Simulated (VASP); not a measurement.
Highest phonon frequency on the path of BAs (zinc blende) against the volume, from finite displacements in a 3×3×3 supercell. Calculation: LDA (Ceperley-Alder, Perdew-Zunger), VASP's LDA PAW potentials (set 64) (plane waves; VASP 6.6.1). The long-range dipole term is left out, so there is no LO-TO splitting near Γ. The supercell is small, so branches between its commensurate points are interpolated roughly. Fit ln ω as a straight line in ln V.

```csv
V (Å³/atom),ln(ω/cm⁻¹)
13.065,6.6251
13.332,6.6024
13.598,6.5801
13.865,6.5582
```

**Question.** Fit the rows as the text says and predict the value at 14.132.

**Answer.** The slope is -1.13, a Grüneisen parameter of 1.13 for this mode. The line misses the rows by up to 0.0000 and gives 6.5367 at 14.132. The run gave 6.5366, -0.0001 from the line.

Runs of the series that failed, ran out of time, didn't relax or are held back are left out.

The compound is BAs in the zinc blende structure.
